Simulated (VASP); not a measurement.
```
SiTe2
1.0
    3.80047     0.00000     0.00000
   -1.90023     3.29130     0.00000
    0.00000     0.00000     7.07909
Si Te
1 2
Direct
  0.00000   0.00000   0.00000
  0.33333   0.66667   0.77341
  0.66667   0.33333   0.22659
```

These are PBE GGA, VASP's PBE PAW potentials (set 64) (plane waves; VASP) values and carry that method's errors. Run with 520 eV cut-off, 8×8×4 Γ-centred mesh, first-order Methfessel-Paxton smearing of 0.10 eV, potentials Si Te_GW.

### Question
What does the run give for the energy per atom (σ→0), largest force?

### Answer

```yaml
energy per atom (σ→0): -3863 meV/atom
largest_force: 0.234 eV/Å
```

Total energies compare only between runs with the same potentials, cut-off and functional.

The structure comes from a computed database's SiTe2 entry (P-3m1); how it stands against other phases isn't given here. The cell was not relaxed at this level. The run is one of a series of settings (ENCUT = 520, POTCAR Si Te_GW (PBE.64 set) against the base run), some of them coarse on purpose.
